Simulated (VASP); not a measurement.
# La4Mg8N in VASP: further runs

La4Mg8N is run at these levels: PBEsol; tasks: single point.

Everything below comes from runs of VASP 6.6.1. Logs are shortened: lines on timing, memory, paths and dates and some standing lists are left out, and cuts for length are marked.

## Step 1: The cell of the first run

The cell holds a slab with vacuum, 13 atoms: a = 6.139 Å, b = 6.139 Å, c = 27.145 Å, α = 90.00°, β = 90.00°, γ = 120.00°.

## Step 2: Single point, PBEsol

File INCAR:

```
SYSTEM = La4Mg8N
  PREC = Accurate
  ENCUT = 520
  EDIFF = 1E-6
  ISMEAR = 0
  SIGMA = 0.1
  LREAL = .FALSE.
  LASPH = .TRUE.
  NELM = 60
  ALGO = Normal
  ISIF = 2
  LWAVE = .FALSE.
  LCHARG = .FALSE.
  LDIPOL = .TRUE.
  IDIPOL = 3
  DIPOL = 0.5 0.5 0.463
  GGA = PS
  NBANDS = 44
```

File KPOINTS:

```
Automatic mesh
0
G
  6 6 1
  0 0 0
```

File POSCAR:

```
La4Mg8N
1.0
    6.1390698644      0.0000000000      0.0000000000
   -3.0695349322      5.3165904582      0.0000000000
    0.0000000000      0.0000000000     27.1453605259
Mg La N
8 4 1
Direct
    0.8333333333      0.1666666667      0.3131290148
    0.8333333333      0.6666666667      0.3131290148
    0.3333333333      0.1666666666      0.3131290148
    0.6666666667      0.3333333334      0.4054565702
    0.4992379591      0.5007620409      0.4987278677
    0.4992379591     -0.0015240818      0.4987278677
    0.0015240818      0.5007620409      0.4987278677
    0.3333333333      0.6666666667      0.5945432824
    0.3333333333      0.6666666667      0.3823746814
    0.0000000000      0.0000000000      0.4285384591
    0.0000000000      0.0000000000      0.5675278382
    0.6666666667      0.3333333334      0.6051744959
    0.6666666667      0.8333333334      0.5937069176
```

Potentials or basis: VASP PAW PBE potentials, release 64 (Mg, La, N).

Run with:

```sh
$ cat potpaw_PBE.64/Mg/POTCAR potpaw_PBE.64/La/POTCAR potpaw_PBE.64/N/POTCAR > POTCAR
$ mpirun -np 1 vasp_std > vasp.out
```

OUTCAR:

```text
SYSTEM = La4Mg8N
   PREC = Accurate
   ENCUT = 520
   EDIFF = 1E-6
   ISMEAR = 0
   LREAL = .FALSE.
   LASPH = .TRUE.
   NELM = 60
   ISIF = 2
   GGA = PS

 ion  position               nearest neighbor table
   1  0.833  0.167  0.313-   3 3.07   2 3.07   2 3.07   3 3.07   4 3.07   9 3.60   9 3.60  10 3.60

   2  0.833  0.667  0.313-   3 3.07   1 3.07   1 3.07   3 3.07   4 3.07   9 3.60   9 3.60  10 3.60

   3  0.333  0.167  0.313-   1 3.07   2 3.07   1 3.07   2 3.07   4 3.07   9 3.60   9 3.60  10 3.60

   4  0.667  0.333  0.405-   1 3.07   2 3.07   3 3.07   7 3.10   5 3.10   6 3.10   9 3.60  10 3.60
                             9 3.60   9 3.60  10 3.60  10 3.60
   5  0.499  0.501  0.499-   7 3.06   6 3.06   7 3.08   6 3.08   4 3.10   8 3.14  12 3.39  11 3.59
                            11 3.59  10 3.61  10 3.61   9 3.62
   6  0.499  0.998  0.499-   5 3.06   7 3.06   7 3.08   5 3.08   4 3.10   8 3.14  12 3.39  11 3.59
                            11 3.59  10 3.61  10 3.61   9 3.62
   7  0.002  0.501  0.499-   5 3.06   6 3.06   5 3.08   6 3.08   4 3.10   8 3.14  12 3.39  11 3.59
                            11 3.59  10 3.61  10 3.61   9 3.62
   8  0.333  0.667  0.595-  13 1.77   7 3.14   6 3.14   5 3.14  12 3.56  12 3.56  12 3.56  11 3.62
                            11 3.62  11 3.62
   9  0.333  0.667  0.382-   4 3.60   4 3.60   4 3.60   3 3.60   2 3.60   2 3.60   1 3.60   1 3.60
                             3 3.60   7 3.62   6 3.62   5 3.62
  10  0.000  0.000  0.429-   4 3.60   4 3.60   4 3.60   3 3.60   2 3.60   1 3.60   6 3.61   6 3.61
                             5 3.61   7 3.61   7 3.61   5 3.61
  11  0.000  0.000  0.568-  13 1.91   6 3.59   6 3.59   5 3.59   7 3.59   7 3.59   5 3.59   8 3.62
                             8 3.62   8 3.62
  12  0.667  0.333  0.605-   7 3.39   5 3.39   6 3.39   8 3.56   8 3.56   8 3.56
  13  0.667  0.833  0.594-   8 1.77  11 1.91

  LATTYP: Found a hexagonal cell.
 ALAT       =     6.1390698644
 C/A-ratio  =     4.4217383293

  Lattice vectors:

 A1 = (   6.1390698644,   0.0000000000,   0.0000000000)
 A2 = (  -3.0695349322,   5.3165904582,   0.0000000000)
 A3 = (   0.0000000000,   0.0000000000,  27.1453605259)

Analysis of symmetry for initial positions (statically):
=====================================================================
 Subroutine PRICEL returns:
 Original cell was already a primitive cell.

 Routine SETGRP: Setting up the symmetry group for a
 hexagonal supercell.

 Subroutine GETGRP returns: Found  2 space group operations
 (whereof  2 operations were pure point group operations)
 out of a pool of 24 trial point group operations.

The static configuration has the point symmetry C_1h.

Analysis of symmetry for dynamics (positions and initial velocities):
[... 146 lines left out ...]
   GGA     = PS    functional components
   LHFCALC =     F    Hartree Fock is set to
   AEXX    =    0.0000 exact exchange contribution
   IVDW    =     0    specifies the selected vdW correction
   LEPSILON=     F    determine dielectric tensor
   LRPA    =     F    only Hartree local field effects (RPA)
 non-spin polarized calculation
 Gauss-broadening in eV      SIGMA  =   0.10
  energy-cutoff  :      520.00
  volume of cell :      886.00
 maximum number of plane-waves:     23933
 NGX is ok and might be reduce to    48
   NGX = 23   NGY = 23   NGZ =101

 dipolmoment           0.000000      0.000000      0.048026 electrons x Angstroem

 number of electron      65.0000004 magnetization

 dipolmoment           0.000000      0.000000     -0.154642 electrons x Angstroem

 Free energy of the ion-electron system (eV)
  ---------------------------------------------------
  ext. energy  EPLUGINS =         0.00000000
  ---------------------------------------------------
  free energy    TOTEN  =       -41.51831898 eV

  energy without entropy =      -41.45041357  energy(sigma->0) =      -41.48436627

 E-fermi :  -0.1842     XC(G=0):  -4.0965

 val. band max:       -0.1904952757   @ k =   0.3333   0.0000   0.0000
 cond. band min:      -0.1710945046   @ k =   0.0000   0.1667   0.0000
 fundamental gap:      0.0194007711
 Fermi energy:        -0.1842144535

 k-point     1 :       0.0000    0.0000    0.0000
  band No.  band energies     occupation
      1     -33.7978      2.00000
      2     -33.1746      2.00000
      3     -33.0604      2.00000
      4     -31.9170      2.00000
      5     -18.0088      2.00000
      6     -17.5271      2.00000
[... 600 lines left out ...]
     43       0.9319      0.00000
     44       0.9660      0.00000

------------------------ aborting loop because EDIFF is reached ----------------------------------------

 vacuum level on the upper side and lower side of the slab       (xc-potential included)        -0.579         0.260

  FORCE on cell =-STRESS in cart. coord.  units (eV):
  Direction    XX          YY          ZZ          XY          YZ          ZX
  --------------------------------------------------------------------------------------
  -------------------------------------------------------------------------------------
  Total        8.8820430      0.5518979      1.4126000      7.2141173     -1.5254831     -2.6422145
  in kB       16.0617203      0.9980169      2.5544557     13.0455498     -2.7585863     -4.7780122
  external PRESSURE =       6.5380643 kB  Pullay stress =       0.0000000 kB

 VOLUME and BASIS-vectors are now :
 -----------------------------------------------------------------------------
  energy-cutoff  :      520.00
  volume of cell :      886.00
      direct lattice vectors                 reciprocal lattice vectors
     6.139069864  0.000000000  0.000000000     0.162891126  0.094045235  0.000000000
    -3.069534932  5.316590458  0.000000000     0.000000000  0.188090470  0.000000000
     0.000000000  0.000000000 27.145360526     0.000000000  0.000000000  0.036838708

 POSITION                                       TOTAL-FORCE (eV/Angst)
 -----------------------------------------------------------------------------------
      4.60430      0.88610      8.50000        -0.069509      0.019831      0.071900
      3.06953      3.54439      8.50000        -0.017580     -0.070112      0.071900
      1.53477      0.88610      8.50000         0.063904      0.036895      0.064991
      3.06953      1.77220     11.00626        -0.015367     -0.008872     -0.013541
      1.52775      2.66235     13.53815         0.152244      0.062378     -0.272257
      0.00000      5.30849     13.53815         0.130143      0.100659     -0.272257
     -1.52775      2.66235     13.53815        -0.081224     -0.046895     -0.089411
     -0.00000      3.54439     16.13909        -3.529658     -2.037849      0.235223
     -0.00000      3.54439     10.37970         0.080247      0.046330      0.251011
      0.00000      0.00000     11.63283        -0.042979     -0.024814     -0.439773
      0.00000      0.00000     15.40575         2.812391      1.623735     -1.112009
      3.06953      1.77220     16.42768        -0.109627     -0.063293     -0.076031
      1.53477      4.43049     16.11639         0.627017      0.362008      1.580252
 -----------------------------------------------------------------------------------
    total drift:                               -0.000175     -0.000103      0.001484

  FREE ENERGIE OF THE ION-ELECTRON SYSTEM (eV)
  ---------------------------------------------------
  free  energy   TOTEN  =       -41.5183189762 eV

  energy  without entropy=      -41.4504135671  energy(sigma->0) =      -41.48436627

 vacuum level on the upper side and lower side of the slab         2.602         3.456
```

It took 42 min on 1 thread of Intel Xeon 8259CL, shared host; peak memory 1.2 GiB.

What came out:

- Free energy: -41.5183 eV
- Largest force: 4.082 eV/Å
- Band gap on the k mesh: zero (an odd number of electrons rules out a gap without spin polarisation)

Forces in eV/Å, atoms in the order of the input:
```
Mg  -0.070  0.020  0.072
Mg  -0.018 -0.070  0.072
Mg   0.064  0.037  0.065
Mg  -0.015 -0.009 -0.014
Mg   0.152  0.062 -0.272
Mg   0.130  0.101 -0.272
Mg  -0.081 -0.047 -0.089
Mg  -3.530 -2.038  0.235
La   0.080  0.046  0.251
La  -0.043 -0.025 -0.440
La   2.812  1.624 -1.112
La  -0.110 -0.063 -0.076
N    0.627  0.362  1.580
```

Caveat: the PAW data sets were made with another functional, which shifts forces and pressure a little; spin-orbit coupling is left out, which moves the levels of the heavy elements.

## Step 3: Single point, PBEsol

File INCAR:

```
PREC = Accurate
ENCUT = 520
EDIFF = 1E-7
ISMEAR = 0
SIGMA = 0.1
LREAL = False
LASPH = True
NELM = 60
ALGO = Normal
ISIF = 2
LWAVE = False
LCHARG = False
LDIPOL = True
IDIPOL = 3
DIPOL = 0.5 0.5 0.470
GGA = PS
NBANDS = 44
```

File KPOINTS:

```
regular mesh
0
Gamma
  6 6 1
```

Changes to POSCAR since step 2:

```diff
@@ -20,2 +20,2 @@
     0.6666666667      0.3333333334      0.6051744959
-    0.6666666667      0.8333333334      0.5937069176
+    0.6666666667      0.8333333334      0.6876456220
```

Potentials or basis: VASP PAW PBE potentials, release 64 (Mg, La, N).

Run with:

```sh
$ cat potpaw_PBE.64/Mg/POTCAR potpaw_PBE.64/La/POTCAR potpaw_PBE.64/N/POTCAR > POTCAR
$ mpirun -np 1 vasp_std > vasp.out
```

OUTCAR:

```text
PREC = Accurate
   ENCUT = 520
   EDIFF = 1E-7
   ISMEAR = 0
   LREAL = False
   LASPH = True
   NELM = 60
   ISIF = 2
   GGA = PS

 ion  position               nearest neighbor table
   1  0.833  0.167  0.313-   3 3.07   2 3.07   2 3.07   3 3.07   4 3.07   9 3.60   9 3.60  10 3.60

   2  0.833  0.667  0.313-   3 3.07   1 3.07   1 3.07   3 3.07   4 3.07   9 3.60   9 3.60  10 3.60

   3  0.333  0.167  0.313-   1 3.07   2 3.07   1 3.07   2 3.07   4 3.07   9 3.60   9 3.60  10 3.60

   4  0.667  0.333  0.405-   1 3.07   2 3.07   3 3.07   7 3.10   5 3.10   6 3.10   9 3.60  10 3.60
                             9 3.60   9 3.60  10 3.60  10 3.60
   5  0.499  0.501  0.499-   7 3.06   6 3.06   7 3.08   6 3.08   4 3.10   8 3.14  12 3.39  11 3.59
                            11 3.59  10 3.61  10 3.61   9 3.62
   6  0.499  0.998  0.499-   5 3.06   7 3.06   7 3.08   5 3.08   4 3.10   8 3.14  12 3.39  11 3.59
                            11 3.59  10 3.61  10 3.61   9 3.62
   7  0.002  0.501  0.499-   5 3.06   6 3.06   5 3.08   6 3.08   4 3.10   8 3.14  12 3.39  11 3.59
                            11 3.59  10 3.61  10 3.61   9 3.62
   8  0.333  0.667  0.595-   7 3.14   6 3.14   5 3.14  12 3.56  12 3.56  12 3.56  11 3.62  11 3.62
                            11 3.62
[... 830 lines left out ...]
  --------------------------------------------------------------------------------------
  -------------------------------------------------------------------------------------
  Total       -2.9324680     -3.8576673     -7.9473072      0.8012460     -0.0310983     -0.0538639
  in kB       -5.3028882     -6.9759595    -14.3714037      1.4489222     -0.0562362     -0.0974041
  external PRESSURE =      -8.8834171 kB  Pullay stress =       0.0000000 kB

 VOLUME and BASIS-vectors are now :
 -----------------------------------------------------------------------------
  energy-cutoff  :      520.00
  volume of cell :      886.00
      direct lattice vectors                 reciprocal lattice vectors
     6.139069864  0.000000000  0.000000000     0.162891126  0.094045235  0.000000000
    -3.069534932  5.316590458  0.000000000     0.000000000  0.188090470  0.000000000
     0.000000000  0.000000000 27.145360526     0.000000000  0.000000000  0.036838708

 POSITION                                       TOTAL-FORCE (eV/Angst)
 -----------------------------------------------------------------------------------
      4.60430      0.88610      8.50000        -0.064775      0.039159      0.063147
      3.06953      3.54439      8.50000         0.001525     -0.075676      0.063147
      1.53477      0.88610      8.50000         0.059256      0.034212      0.063789
      3.06953      1.77220     11.00626        -0.014312     -0.008263      0.002512
      1.52775      2.66235     13.53815        -0.011027      0.014569     -0.046815
      0.00000      5.30849     13.53815         0.007104     -0.016834     -0.046815
     -1.52775      2.66235     13.53815         0.035491      0.020491     -0.044159
     -0.00000      3.54439     16.13909         0.422509      0.243935      0.709109
     -0.00000      3.54439     10.37970        -0.005008     -0.002891      0.058962
      0.00000      0.00000     11.63283         0.022057      0.012735     -0.167624
      0.00000      0.00000     15.40575        -0.391908     -0.226268      0.737774
      3.06953      1.77220     16.42768         0.061976      0.035782      1.425004
      1.53477      4.43049     18.66639        -0.122889     -0.070950     -2.818030
 -----------------------------------------------------------------------------------
    total drift:                                0.000244      0.000140     -0.000644

  FREE ENERGIE OF THE ION-ELECTRON SYSTEM (eV)
  ---------------------------------------------------
  free  energy   TOTEN  =       -36.4152859088 eV

  energy  without entropy=      -36.3256955829  energy(sigma->0) =      -36.37049075

 vacuum level on the upper side and lower side of the slab         4.900         2.679
```

stdout:

```text
POSCAR found type information on POSCAR MgLaN
 POSCAR found :  3 types and      13 ions
 scaLAPACK will be used
 -----------------------------------------------------------------------------
|                                                                             |
|                                                                             |
|     You enforced a specific xc type in the INCAR file but a different       |
|     I HOPE YOU KNOW WHAT YOU ARE DOING!                                     |
|                                                                             |
 -----------------------------------------------------------------------------

 LDA part: xc-table for (Slater+PW92), standard interpolation
 POSCAR, INCAR and KPOINTS ok, starting setup
 FFT: planning ... GRIDC
 FFT: planning ... GRID_SOFT
 FFT: planning ... GRID
 WAVECAR not read
 entering main loop
```

Wall time 46 min (1 thread of Intel Xeon 8259CL, shared host); peak memory 1.3 GiB.

Results:

* Free energy: -36.4153 eV
* Largest force: 2.822 eV/Å
* Band gap on the k mesh: zero (an odd number of electrons rules out a gap without spin polarisation)

Forces on the atoms (eV/Å):
```
Mg  -0.065  0.039  0.063
Mg   0.002 -0.076  0.063
Mg   0.059  0.034  0.064
Mg  -0.014 -0.008  0.003
Mg  -0.011  0.015 -0.047
Mg   0.007 -0.017 -0.047
Mg   0.035  0.020 -0.044
Mg   0.423  0.244  0.709
La  -0.005 -0.003  0.059
La   0.022  0.013 -0.168
La  -0.392 -0.226  0.738
La   0.062  0.036  1.425
N   -0.123 -0.071 -2.818
```

Caveat: the PAW data sets were made with another functional, which shifts forces and pressure a little; spin-orbit coupling is left out, which moves the levels of the heavy elements.
